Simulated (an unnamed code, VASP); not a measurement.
# Ga15N17: VASP beside the unnamed code

Wanted: the spread between two codes on one cell, functional and k mesh. The cell is taken from a series of runs on this material, whose earlier steps may have relaxed or scaled it; both programs get it as it stands.

Program: the unnamed code. Level of theory: plane waves, with VASP 6.6.1 beside it; G0W0 gap at PBE. Results are calculated unless marked as measured.

### 1. The starting structure

The cell holds 32 atoms: 17 N and 15 Ga. Its edges and angles: a = 7.806 Å, b = 7.806 Å, c = 7.806 Å, α = 109.5°, β = 109.5°, γ = 109.5°. It derives from GaN. Nearest the centre at fractional (0.000, 0.000, 0.000): N1 at 0.00 Å, N2 at 1.90 Å, N17 at 1.90 Å, N6 at 1.90 Å, N3 at 1.90 Å, Ga29 at 3.16 Å, Ga20 at 3.16 Å, Ga24 at 3.16 Å.

Structure file:

```xyz
32
Lattice="-4.5070 4.5070 -4.5070 4.5070 4.5070 4.5070 4.5070 -4.5070 -4.5070" Properties=species:S:1:pos:R:3 pbc="T T T"
N     0.0000    0.0000    0.0000
N     3.4102    3.4102    3.4102
N     1.0968    1.0968   -1.0968
N     3.3706    3.3706   -1.1188
N     1.1364    1.1364   -5.6258
N    -3.4102    3.4102   -3.4102
N     3.3882    1.1364    1.1364
N     1.1364   -1.1364   -3.3882
N     3.3706    1.1188   -3.3706
N    -1.1364    3.3882   -1.1364
N     1.1364    5.6258   -1.1364
N     3.3882   -1.1364   -1.1364
N     5.6258    1.1364   -1.1364
N     1.1364    3.3882    1.1364
N    -1.1364    1.1364   -3.3882
N     1.1188    3.3706   -3.3706
N     3.4102   -3.4102   -3.4102
Ga    2.2379    2.2379    0.0182
Ga    0.0000    0.0000   -4.5070
Ga    2.2691    2.2691   -4.4888
Ga   -2.2691    4.5252   -2.2691
Ga    4.5252    2.2691    2.2691
Ga    2.2379   -0.0182   -2.2379
Ga    4.4888    2.2691   -2.2691
Ga    0.0000    4.5070    0.0000
Ga   -2.2691    2.2691   -4.5252
Ga    4.5070    0.0000    0.0000
Ga    2.2691   -2.2691   -4.5252
Ga    2.2691    4.5252    2.2691
Ga   -0.0182    2.2379   -2.2379
Ga    2.2691    4.4888   -2.2691
Ga    4.5252   -2.2691   -2.2691
```

### 2. The unnamed code: G0W0 gap, PBE

The unnamed code runs on its PAW soft_1 files.

Quasiparticle shifts depend on high empty states and on the cores, so they are the hardest test of two PAW sets.

File input.yaml:

```yaml
crystal:
  lattice:
    - [-4.507001215, 4.507001215, -4.507001215]
    - [4.507001215, 4.507001215, 4.507001215]
    - [4.507001215, -4.507001215, -4.507001215]
  atoms:
    - { symbol: "N", position: [0.0, 0.0, 0.0] }
    - { symbol: Ga, position: [0.246248696, 0.4965445118, 0.246248696] }
    - { symbol: Ga, position: [0.5, 0.0, 0.5] }
    - { symbol: Ga, position: [0.7497041842, 0.5034554882, 0.7497041842] }
    - { symbol: Ga, position: [0.753751304, 0.2502958158, 0.0] }
    - { symbol: Ga, position: [0.0, 0.753751304, 0.2502958158] }
    - { symbol: Ga, position: [0.246248696, 0.246248696, 0.4965445118] }
    - { symbol: Ga, position: [0.5034554882, 0.7497041842, 0.7497041842] }
    - { symbol: Ga, position: [0.5, 0.5, 0.0] }
    - { symbol: Ga, position: [0.753751304, 0.0, 0.2502958158] }
    - { symbol: Ga, position: [0.0, 0.5, 0.5] }
    - { symbol: Ga, position: [0.2502958158, 0.0, 0.753751304] }
    - { symbol: Ga, position: [0.2502958158, 0.753751304, 0.0] }
    - { symbol: Ga, position: [0.4965445118, 0.246248696, 0.246248696] }
    - { symbol: Ga, position: [0.7497041842, 0.7497041842, 0.5034554882] }
    - { symbol: Ga, position: [0.0, 0.2502958158, 0.753751304] }
    - { symbol: "N", position: [0.0, 0.7566352843, 0.0] }
    - { symbol: "N", position: [0.2433647157, 0.2433647157, 0.2433647157] }
    - { symbol: "N", position: [0.4980425503, 0.7478478967, 0.4980425503] }
    - { symbol: "N", position: [0.7501946536, 0.2521521033, 0.7501946536] }
    - { symbol: "N", position: [0.7566352843, 0.0, 0.0] }
    - { symbol: "N", position: [0.0, 0.5019574497, 0.2498053464] }
    - { symbol: "N", position: [0.2498053464, 0.0, 0.5019574497] }
    - { symbol: "N", position: [0.4980425503, 0.4980425503, 0.7478478967] }
    - { symbol: "N", position: [0.5019574497, 0.2498053464, 0.0] }
    - { symbol: "N", position: [0.7501946536, 0.7501946536, 0.2521521033] }
    - { symbol: "N", position: [0.0, 0.2498053464, 0.5019574497] }
    - { symbol: "N", position: [0.2521521033, 0.7501946536, 0.7501946536] }
    - { symbol: "N", position: [0.2498053464, 0.5019574497, 0.0] }
    - { symbol: "N", position: [0.5019574497, 0.0, 0.2498053464] }
    - { symbol: "N", position: [0.7478478967, 0.4980425503, 0.4980425503] }
    - { symbol: "N", position: [0.0, 0.0, 0.7566352843] }
kpoints:
  mp_grid: { grid: [2, 2, 2] }
hamiltonian:
  xc: pbe
  pseudopotentials: { kind: paw, paw: { folder: soft_1 } }
scf:
  occupations: { method: fixed }
gw:
  n_empty_bands: 709
  ecut_chi: 130.0
  qp_bands: [v5, c5]
  screening: { model: contour_deformation }
```

Launch:

```console
$ dft run input.yaml --threads 3 --pin off --max-ram 92160MiB --backend cuda --events-out ev --progress --plain --runs-dir out --devices 1 --max-vram 13GiB
```

Numbers of over 12 decimals in the logs are rounded to 6 here.

Output:

```text
GPUs: using 1 of 1 available (devices: 1).
Engine: dft, x86_64-unknown-linux-gnu
Pseudopotentials: kind: paw
Pseudopotential: N, paw, valence charge 5, recommended cutoff 420 eV (normal), soft_1/N.paw
Pseudopotential: Ga, paw, valence charge 13, recommended cutoff 420 eV (normal), soft_1/Ga.paw
Functional definition: PBE
  parameter kappa = 0.804
  parameter beta = 0.066725
  exchange = pbe_x(kappa = kappa, mu = beta*pi^2/3)
  correlation = pbe_c(beta = beta)
device memory: the entry about to start is reckoned to put 5.5 GiB on a device that reports 55.2 GiB free (of which the cap on the GPU budget leaves the run 13.0 GiB)
GPU FFT provider: cuFFT
GPU libraries: cuBLAS 13.8.2, cuFFT 12.4.0, cuSOLVER 12.3.4
Crystal: 32 atoms, lattice volume = 366.204 Å³
Basis set: ecut = 420 eV, 7107 PW (Γ)
Bands: 172, of which v1, the nominal top of the filled ones, is band 140 counted from 1 (139 counted from 0)
Symmetry: 24 space group operations
Space group: I-43m (ITA 217), of the structure as read, at distance tolerance 7.2e-5 Å
k-points: 3 of 8
Non-local potential: N, projectors of the file, l = 0: 2, l = 1: 2, l = 2: 1
Non-local potential: Ga, projectors of the file, l = 0: 2, l = 1: 2, l = 2: 3, l = 3: 1
PAW form: soft (Blöchl's): semilocal exchange-correlation on the pseudo side does not see the compensation charge
PAW one-centre angular grid: N, 110 points (default); XC on 64 Gauss nodes
PAW one-centre angular grid: Ga, 590 points (default); XC on 64 Gauss nodes
Initial density: superposition of atomic densities (chi_scale 0.1, normalization cell, long waves kept (reshape's long-wave potential 0.34 eV rms))
Initial wavefunctions: pseudopotential atomic-orbital guess
GPU buffer pool allocated for 157464 grid points (all kernels)
GPU transforms: local potential and band sums: pruned to the plane-wave sphere, on 54×54×54
Functional: x = pbe(κ = 0.804, μ = 0.219515), c = pbe(β = 0.066725)
SCF iter   1: F=—  HF=-63296.052717 eV  |F-HF|=—  |Δ(HF+E_count)|=         —  Δρ=1.26e-1  dr2=7.18e1  ethr=3.10e-3  ⟨swp⟩=4.3  Hψ=1434  notcnv=0  defer=78
preconditioner: auto → Resta (q_TF=auto, 2.609 Å⁻¹)  ε∞=4.8  [insulator: Δε(μ)=0.583 eV  Ē_g=16.690 eV  n_scr=134 (ndim 8)  ℏωp=32.5 eV  f_vac=0.000  ε∞_Penn≈4.8]
SCF iter   2: F=—  HF=-63281.036909 eV  |F-HF|=—  |Δ(HF+E_count)|=    1.50e1  Δρ=6.09e-2  dr2=8.48e0  ethr=3.10e-3  ⟨swp⟩=4.0  Hψ=1121  notcnv=0  defer=86
SCF iter   3: F=—  HF=-63279.908786 eV  |F-HF|=—  |Δ(HF+E_count)|=    1.13e0  Δρ=3.11e-2  dr2=3.56e0  ethr=3.03e-3  ⟨swp⟩=3.0  Hψ=871  notcnv=0  defer=79
SCF iter   4: F=—  HF=-63279.344825 eV  |F-HF|=—  |Δ(HF+E_count)|=   5.64e-1  Δρ=1.50e-2  dr2=8.17e-1  ethr=1.27e-3  ⟨swp⟩=2.7  Hψ=604  notcnv=0  defer=86
SCF iter   5: F=—  HF=-63279.231504 eV  |F-HF|=—  |Δ(HF+E_count)|=   1.13e-1  Δρ=3.66e-3  dr2=3.98e-2  ethr=2.92e-4  ⟨swp⟩=2.0  Hψ=933  notcnv=0  defer=86
SCF iter   6: F=—  HF=-63279.260421 eV  |F-HF|=—  |Δ(HF+E_count)|=   2.89e-2  Δρ=2.05e-3  dr2=1.13e-2  ethr=1.42e-5  ⟨swp⟩=2.7  Hψ=875  notcnv=0  defer=87
SCF iter   7: F=—  HF=-63279.262032 eV  |F-HF|=—  |Δ(HF+E_count)|=   1.61e-3  Δρ=3.95e-4  dr2=5.69e-4  ethr=4.03e-6  ⟨swp⟩=2.3  Hψ=873  notcnv=0  defer=87
SCF iter   8: F=—  HF=-63279.262239 eV  |F-HF|=—  |Δ(HF+E_count)|=   2.07e-4  Δρ=1.63e-4  dr2=6.99e-5  ethr=2.03e-7  ⟨swp⟩=2.0  Hψ=870  notcnv=0  defer=82
SCF iter   9: F=—  HF=-63279.262281 eV  |F-HF|=—  |Δ(HF+E_count)|=   4.20e-5  Δρ=6.88e-5  dr2=1.56e-5  ethr=2.50e-8  ⟨swp⟩=2.0  Hψ=911  notcnv=0  defer=75
SCF iter  10: F=—  HF=-63279.262297 eV  |F-HF|=—  |Δ(HF+E_count)|=   1.61e-5  Δρ=1.99e-5  dr2=1.00e-6  ethr=5.56e-9  ⟨swp⟩=2.0  Hψ=861  notcnv=0  defer=75
SCF iter  11: F=—  HF=-63279.262297 eV  |F-HF|=—  |Δ(HF+E_count)|=   6.19e-7  Δρ=1.07e-5  dr2=4.48e-7  ethr=3.58e-10  ⟨swp⟩=2.0  Hψ=861  notcnv=0  defer=75
SCF iter  12: F=-63279.262297 eV  HF=-63279.262297 eV  |F-HF|=1.53e-8  |Δ(HF+E_count)|=   7.30e-8  Δρ=1.87e-6  dr2=1.08e-8  ethr=3.57e-11  ⟨swp⟩=9.0  Hψ=2322  notcnv=0
SCF 1 converged in 12 iterations: F = -63279.262297 eV  dr2 = 1.08e-8
  greatest PAW one-centre occupation: 0.995 electrons in one spin orbital (limit 2), on the Ga atom at site 9 (counted from 0), in its partial waves of l = 2
device memory: the entry about to start is reckoned to put 6.5 GiB (of the 6.8 GiB reckoned in all, the device holds 0.3 GiB already) on a device that reports 53.6 GiB free (of which the cap on the GPU budget leaves the run 12.7 GiB)
NSCF: frozen V_eff on 3 k-points
the band table was solved once the SCF had ended and its energy, with any forces and stress, was formed, with the checks that follow a solve (1654 applications of the Hamiltonian). They found nothing against the state; the energy, forces and stress were not computed again (output.eigenvalues in the input reference)
device memory: the entry about to start is reckoned to put 8.1 GiB on a device that reports 53.9 GiB free (of which the cap on the GPU budget leaves the run 13.0 GiB)
[...]
NSCF: frozen V_eff on 1 k-points
SCF converged after 12 iterations
Free energy (F): -63279.262297 eV
Harris-Foulkes:  -63279.262297 eV  (|F-HF|=1.53e-8)
Internal energy: -63279.262297 eV  (E = F + TS)
E sigma→0 (E₀):  -63279.262297 eV
Fermi energy:    10.011956 eV
--- Per-component energies (eV) ---
  E_band       = -173.933642
  E_kinetic    = 3842.290703
  E_local      = -22016.464163  (includes V_loc(G=0)·N_el)
  E_nonlocal   = -747.171937
  E_hartree    = 13712.755474
  E_xc         = -1947.132127
  E_vxc        = -2105.788471  (∫ρ·V_xc dr)
  E_paw        = -32117.704805  (= ΣΔE_a)
  E_vpaw       = -6572.323022  (= ΣTr[D̂ρ^β])
  E_aug_tail   = 0.013224  (compensation charges beyond the density's cutoff)
  E_ewald      = -24005.848665
  E_smearing   = -0.000000  (= −TS)
  E_closure    = 0.000000  (closes the sum)
  Σ components = -63279.262297   (vs F -63279.262297, Δ=0.00e0)
--- Band table (eV) ---
  k-point 0: bands = [... 136 lower, 9.1813, 9.1813, 9.1813, 9.5503, 11.4410, 11.7186, 11.7186, 11.7186, ... 28 higher]
  k-point 1: bands = [... 136 lower, 8.1932, 8.8838, 9.0241, 10.0120, 11.7926, 11.9931, 12.0168, 13.2211, ... 28 higher]
  k-point 2: bands = [... 136 lower, 8.2895, 8.2895, 8.2895, 9.6868, 11.9425, 11.9425, 11.9425, 13.8178, ... 28 higher]
--- G₀W₀: contour deformation, 6 samples at zero and on the imaginary axis and 1 off it, 8 q-points, 709 empty bands' worth ---
  eigenvalues of the whole cell's RPA ε∞ on this k-mesh (on a slab, of 1 + 4πα/V) = 6.6470, 6.6470, 6.6470; static W/v taken at q = 0 is 0.150443
  bands read: the sum over 849 bands ends inside a degenerate multiplet in 2 slots, whose members it reads at an even weight; the widest, k=0: bands 848 to 850 (counted from 1) at 2/3 each
    ik  band        ε_KS         Σx   Σc(E_QP)       V_xc       Z   E_QP_lin       E_QP  E_QP is
     0   136      8.2381   -22.8021     3.5328   -18.8210  0.7556     7.7858     7.7898  root
     0   137      9.1813   -23.7434     3.3044   -20.1233  0.7542     8.8639     8.8656  root
     0   138      9.1813   -23.7434     3.3044   -20.1233  0.7542     8.8639     8.8656  root
     0   139      9.1813   -23.7434     3.3044   -20.1233  0.7542     8.8639     8.8656  root
     0   140      9.5503   -19.3196     1.3631   -17.9178  0.7233     9.5116     9.5117  root
     0   141     11.4410   -11.9344    -3.4781   -16.0529  0.7795    12.0877    12.0814  root
     0   142     11.7186   -11.6925    -4.0830   -16.4662  0.7353    12.4218    12.4093  root
     0   143     11.7186   -11.6925    -4.0830   -16.4662  0.7353    12.4218    12.4093  root
     0   144     11.7186   -11.6925    -4.0830   -16.4662  0.7353    12.4218    12.4093  root
     0   145     13.2590    -9.7487    -4.2811   -14.5553  0.7726    13.7580    13.7846  root
     1   136      8.1591   -22.6519     3.4772   -18.7543  0.7461     7.7331     7.7387  root
     1   137      8.1932   -22.7099     3.4917   -18.7890  0.7484     7.7587     7.7640  root
     1   138      8.8838   -23.3023     3.3209   -19.6640  0.7488     8.5644     8.5664  root
     1   139      9.0241   -23.6284     3.3785   -19.9064  0.7557     8.6785     8.6806  root
     1   140     10.0120   -20.2659     1.6000   -18.6026  0.7237     9.9486     9.9487  root
     1   141     11.7926   -12.5634    -4.1519   -17.5036  0.7221    12.6003    12.5809  root
     1   142     11.9931   -12.8712    -4.3035   -17.9882  0.7087    12.8377    12.8066  root
     1   143     12.0168   -13.0603    -4.1627   -18.0180  0.7125    12.8407    12.8117  root
     1   144     13.2211   -11.4962    -4.1380   -16.4702  0.7878    14.0846    14.0570  root
     1   145     13.4685   -11.3694    -4.1814   -16.3709  0.8536    14.3879    14.2886  root
     2   136      8.2748   -22.8135     3.5614   -18.8551  0.7480     7.8742     7.8777  root
     2   137      8.2895   -22.8988     3.5720   -18.9332  0.7472     7.8925     7.8959  root
     2   138      8.2895   -22.8988     3.5720   -18.9332  0.7472     7.8925     7.8959  root
     2   139      8.2895   -22.8988     3.5720   -18.9332  0.7472     7.8925     7.8959  root
     2   140      9.6868   -19.5355     1.5017   -17.9475  0.7215     9.6002     9.6004  root
     2   141     11.9425   -12.7134    -4.1792   -17.6852  0.7162    12.7594    12.7351  root
     2   142     11.9425   -12.7134    -4.1792   -17.6852  0.7162    12.7594    12.7351  root
     2   143     11.9425   -12.7134    -4.1792   -17.6852  0.7162    12.7594    12.7351  root
     2   144     13.8178   -10.2162    -4.1901   -15.1201  0.7781    14.5410    14.5315  root
     2   145     13.8178   -10.2162    -4.1901   -15.1201  0.7781    14.5410    14.5315  root
```

Run time: 18 s. Hardware: 1 × NVIDIA H100 80GB HBM3 (shared by up to 6 runs) with 3 threads of AMD EPYC 7R13 (Zen 3), shared host; peak memory 2.1 GiB.

### 3. VASP: G0W0 gap, PBE

The same cell, functional and mesh now go to VASP, with its own data sets and cutoff.

Lines of VASP's logs that name or quote its potential files are left out.

File INCAR:

```
SYSTEM = Ga15N17
PREC = Accurate
ENCUT = 450
ISMEAR = 0
SIGMA = 0.01
LREAL = Auto
GGA = PE
NBANDS = 849
ALGO = EVGW0
NELMGW = 1
ENCUTGW = 130
NOMEGA = 64
PRECFOCK = Fast
NBANDSGW = 148
LWAVE = .FALSE.
LCHARG = .FALSE.
```

File POSCAR:

```
Ga15N17
1.0
   -4.5070012150      4.5070012150     -4.5070012150
    4.5070012150      4.5070012150      4.5070012150
    4.5070012150     -4.5070012150     -4.5070012150
N Ga
17 15
Direct
    0.0000000000      0.0000000000      0.0000000000
    0.0000000000      0.7566352843      0.0000000000
    0.2433647157      0.2433647157      0.2433647157
    0.4980425503      0.7478478967      0.4980425503
    0.7501946536      0.2521521033      0.7501946536
    0.7566352843      0.0000000000      0.0000000000
    0.0000000000      0.5019574497      0.2498053464
    0.2498053464      0.0000000000      0.5019574497
    0.4980425503      0.4980425503      0.7478478967
    0.5019574497      0.2498053464      0.0000000000
    0.7501946536      0.7501946536      0.2521521033
    0.0000000000      0.2498053464      0.5019574497
    0.2521521033      0.7501946536      0.7501946536
    0.2498053464      0.5019574497      0.0000000000
    0.5019574497      0.0000000000      0.2498053464
    0.7478478967      0.4980425503      0.4980425503
    0.0000000000      0.0000000000      0.7566352843
    0.2462486960      0.4965445118      0.2462486960
    0.5000000000      0.0000000000      0.5000000000
    0.7497041842      0.5034554882      0.7497041842
    0.7537513040      0.2502958158      0.0000000000
    0.0000000000      0.7537513040      0.2502958158
    0.2462486960      0.2462486960      0.4965445118
    0.5034554882      0.7497041842      0.7497041842
    0.5000000000      0.5000000000      0.0000000000
    0.7537513040      0.0000000000      0.2502958158
    0.0000000000      0.5000000000      0.5000000000
    0.2502958158      0.0000000000      0.7537513040
    0.2502958158      0.7537513040      0.0000000000
    0.4965445118      0.2462486960      0.2462486960
    0.7497041842      0.7497041842      0.5034554882
    0.0000000000      0.2502958158      0.7537513040
```

File KPOINTS:

```
Automatic mesh
0
Gamma
2 2 2
0 0 0
```

The projector-augmented-wave data sets are N_GW and Ga_d_GW (PBE family, release 64).

Launch:

```console
$ export OMP_NUM_THREADS=3
$ mpirun -np 1 vasp_std
```

Output:

```text
[banner, memory and clock lines left out]
running    1 mpi-ranks, on    1 nodes
[...]
Offloading initialized ...    1 GPUs detected
[...]
|                                                                             |
|           W    W    AA    RRRRR   N    N  II  N    N   GGGG   !!!           |
|           W    W   A  A   R    R  NN   N  II  NN   N  G    G  !!!           |
|           W    W  A    A  R    R  N N  N  II  N N  N  G       !!!           |
|           W WW W  AAAAAA  RRRRR   N  N N  II  N  N N  G  GGG   !            |
|           WW  WW  A    A  R   R   N   NN  II  N   NN  G    G                |
|           W    W  A    A  R    R  N    N  II  N    N   GGGG   !!!           |
|                                                                             |
|     The default for ENCUTGWSOFT is different in this version of VASP.       |
|     please manually set ENCUTGWSOFT =130 in the INCAR file.                 |
|                                                                             |

[...]
83.365    0.000  102.563    0.000  133.611    0.000  192.216    0.000
 responsefunction array rank=    1264
 LDA part: xc-table for (Slater+PW92), standard interpolation

 allocating  64 responsefunctions rank=  1264
 shmem allocating  64 responsefunctions rank=  1264
 response function shared by NCSHMEM nodes    1
 Doing            64  frequencies on each core in blocks of            64
NQ=   1    0.0000    0.0000    0.0000,
|.........|.........|.........|.........|.........|.........|.........|.........
 performed       2342000 updates of chi_q(r,r)
 total number of BLAS operations      29416.59 Gflops
NQ=   2    0.5000    0.0000    0.0000,
|.........|.........|.........|.........|.........|.........|.........|.........
 performed       5437000 updates of chi_q(r,r)
 total number of BLAS operations      67009.86 Gflops
NQ=   3    0.5000    0.5000    0.5000,
|.........|.........|.........|.........|.........|.........|.........|.........
 performed       7779000 updates of chi_q(r,r)
 total number of BLAS operations      96945.22 Gflops
 resolving degeneracies of screened two electron integrals

 calculate QP shifts <psi_nk| G(iteration)W_0 |psi_nk>: iteration 1
 entering main loop
[key lines of the parts left out:]
E-fermi :   6.3467
```

OUTCAR, selected parts (step 3):

```text
 QP shifts <psi_nk| G(iteration)W_0 |psi_nk>: iteration 1
 for sc-GW calculations column KS-energies equals QP-energies in previous step
 and V_xc(KS)=  KS-energies - (<T + V_ion + V_H > + <T+V_H+V_ion>^1  + <V_x>^1)
 k-point   1 :       0.0000    0.0000    0.0000
  band No.  KS-energies  QP-energies   sigma(KS)   V_xc(KS)     V^pw_x(r,r')   Z            occupation Imag(sigma)
    ...
    137       4.8015       4.5149     -18.0495     -17.6684     -21.2689       0.7520       2.0000       0.0579
    138       4.8015       4.5149     -18.0495     -17.6684     -21.2689       0.7520       2.0000       0.0579
    139       4.8015       4.5149     -18.0495     -17.6684     -21.2689       0.7520       2.0000       0.0579
    140       5.1695       5.1609     -15.9219     -15.9102     -17.3147       0.7377       2.0000       0.0421
    141       7.0632       7.7578     -13.0131     -13.9107      -9.7648       0.7739       0.0000      -0.0524
    142       7.3354       8.0750     -13.8083     -14.8220     -10.0244       0.7296       0.0000      -0.0700
    143       7.3354       8.0750     -13.8083     -14.8220     -10.0244       0.7296       0.0000      -0.0700
    144       7.3354       8.0750     -13.8083     -14.8220     -10.0244       0.7296       0.0000      -0.0700
    ...

[... 3 further parts left out ...]
[key lines of the parts left out:]
E-fermi :   6.3467
```

### 4. Differences

Known differences besides the PAW data sets themselves: fixed occupations in the unnamed code, narrow Gaussian smearing in VASP; the cutoff is 420 eV in the unnamed code and 450 eV in VASP (PREC = Accurate, projectors in real space); VASP leaves aspherical gradient terms in its spheres out (LASPH is not set), the unnamed code keeps them; the unnamed code integrates over frequency by contour deformation, VASP on a grid of NOMEGA points. Total energies have different zeros and are not compared.

Compared:

```tsv
quantity	unnamed code	VASP	difference
G0W0 gap on the mesh (eV)	2.13	2.16	-0.03
PBE gap under it (eV)	1.43	1.43	0.00
```

### 5. What came out

- difference in G0W0 gap on the mesh (G0W0 gap, PBE): -0.026 eV

In words: The difference in G0W0 gap on the mesh is -0.026 eV (G0W0 gap, PBE), within the 0.15 eV picked in this series as the mark of a large difference. Differences of this kind measure data sets and numerical settings, not the functional's error against experiment.

[Lines on the potential files, build, host, timing and source positions are cut from VASP's logs without a mark.]

[Logs are printed without paths, hosts, clocks, repeated set-up lines and the standing remarks that a program may print on its own settings, such as how far it seeks lower states.]

[Hosts, paths, dates, database ids (printed as entryN), source tags and the programs' standing remarks are cut or masked in the printed files.]
